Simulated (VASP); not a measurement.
Computed with r2SCAN meta-GGA, VASP's PBE PAW potentials (set 64) (plane waves; VASP).

A VASP calculation is set up with these files.

**POSCAR**
```
PbSe
1.0
  0.0000000000   3.0873891351   3.0873891351
  3.0873891351   0.0000000000   3.0873891351
  3.0873891351   3.0873891351   0.0000000000
Pb Se
1 1
Cartesian
  0.0000000000   0.0000000000   0.0000000000
  3.0873891351   3.0873891351   3.1123891352
```

**INCAR**
```
! general
SYSTEM  = PbSe
PREC    = Accurate
ENCUT   = 480
LREAL   = F
LASPH   = T

! electronic loop
EDIFF   = 1E-7   ! SCF stop (eV)
NELM    = 100
ALGO    = Normal   ! blocked Davidson
LMAXMIX = 4   ! l cut-off of mixed one-centre charges
LMIXTAU = T

! smearing
ISMEAR  = 0   ! Gaussian
SIGMA   = 0.05   ! width (eV)

! functional
METAGGA = R2SCAN

! ions
ISIF    = 2

! output
LWAVE   = F
LCHARG  = F
```

File KPOINTS:
```
Automatic
0
gamma
8 8 8
```

POTCAR, in this order: Pb_d Se (PBE.64 set). Program: vasp_std.

The resulting files:

File OSZICAR:
```
       N       E                     dE             d eps       ncg     rms          rms(c)
DAV:   1     0.926047582291E+02    0.92605E+02   -0.94478E+03  1660   0.140E+03
DAV:   2    -0.639923383092E+02   -0.15660E+03   -0.15260E+03  1766   0.349E+02
DAV:   3    -0.764054792387E+02   -0.12413E+02   -0.12343E+02  2210   0.105E+02
DAV:   4    -0.766858356033E+02   -0.28036E+00   -0.28023E+00  1786   0.191E+01
DAV:   5    -0.766951459670E+02   -0.93104E-02   -0.93102E-02  2258   0.339E+00    0.295E+00
DAV:   6    -0.717187386277E+02    0.49764E+01   -0.26130E+00  1958   0.311E+01    0.222E+00
DAV:   7    -0.718284308611E+02   -0.10969E+00   -0.84306E-01  1652   0.113E+01    0.122E+00
DAV:   8    -0.718658472351E+02   -0.37416E-01   -0.80192E-01  1664   0.626E+00    0.614E-01
DAV:   9    -0.719167310523E+02   -0.50884E-01   -0.10622E-01  1688   0.271E+00    0.422E-01
DAV:  10    -0.719089781172E+02    0.77529E-02   -0.48489E-02  1800   0.185E+00    0.125E-01
DAV:  11    -0.719326531818E+02   -0.23675E-01   -0.62699E-02  1688   0.234E+00    0.992E-02
DAV:  12    -0.719357467508E+02   -0.30936E-02   -0.13171E-03  1916   0.346E-01    0.696E-02
DAV:  13    -0.719360501351E+02   -0.30338E-03   -0.43438E-04  1988   0.262E-01    0.288E-02
DAV:  14    -0.719391413536E+02   -0.30912E-02   -0.31161E-03  1682   0.552E-01    0.158E-02
DAV:  15    -0.719391225578E+02    0.18796E-04   -0.58315E-05  2012   0.890E-02    0.116E-02
DAV:  16    -0.719391506110E+02   -0.28053E-04   -0.39564E-05  1718   0.909E-02    0.877E-03
DAV:  17    -0.719391526350E+02   -0.20240E-05   -0.12961E-05  2030   0.319E-02    0.147E-03
DAV:  18    -0.719391516999E+02    0.93508E-06   -0.34428E-06  1700   0.181E-02    0.123E-03
DAV:  19    -0.719391525978E+02   -0.89794E-06   -0.21913E-07  1426   0.652E-03    0.865E-04
DAV:  20    -0.719391524228E+02    0.17501E-06   -0.17141E-07  1210   0.429E-03    0.276E-04
DAV:  21    -0.719391527792E+02   -0.35635E-06   -0.10314E-07  1144   0.320E-03    0.179E-04
DAV:  22    -0.719391527501E+02    0.29025E-07   -0.13905E-08   910   0.193E-03
   1 F= -.71939153E+02 E0= -.71939153E+02  d E =-.121990E-15
```

**OUTCAR**
```
------------------------ aborting loop because EDIFF is reached ----------------------------------------
  FORCE on cell =-STRESS in cart. coord.  units (eV):
  Direction    XX          YY          ZZ          XY          YZ          ZX
  --------------------------------------------------------------------------------------
  Total        0.0317593      0.0317593      0.0399420      0.0000000      0.0000000      0.0000000
  in kB        0.8645247      0.8645247      1.0872672      0.0000000      0.0000000      0.0000000
  external PRESSURE =       0.9387722 kB  Pullay stress =       0.0000000 kB
  volume of cell :       58.86
      direct lattice vectors                 reciprocal lattice vectors
     0.000000000  3.087389135  3.087389135    -0.161949135  0.161949135  0.161949135
     3.087389135  0.000000000  3.087389135     0.161949135 -0.161949135  0.161949135
     3.087389135  3.087389135  0.000000000     0.161949135  0.161949135 -0.161949135
 POSITION                                       TOTAL-FORCE (eV/Angst)
 -----------------------------------------------------------------------------------
      0.00000      0.00000      0.00000         0.000000      0.000000      0.005095
      3.08739      3.08739      3.11239         0.000000      0.000000     -0.005095
 -----------------------------------------------------------------------------------
    total drift:                                0.000000      0.000000      0.000099
  FREE ENERGIE OF THE ION-ELECTRON SYSTEM (eV)
  ---------------------------------------------------
  free  energy   TOTEN  =       -71.9391527501 eV

  energy  without entropy=      -71.9391527501  energy(sigma->0) =      -71.93915275
```
(Selected blocks of OUTCAR.)

The compound is PbSe in the rock salt structure. This cell was strained or had an atom moved on purpose.
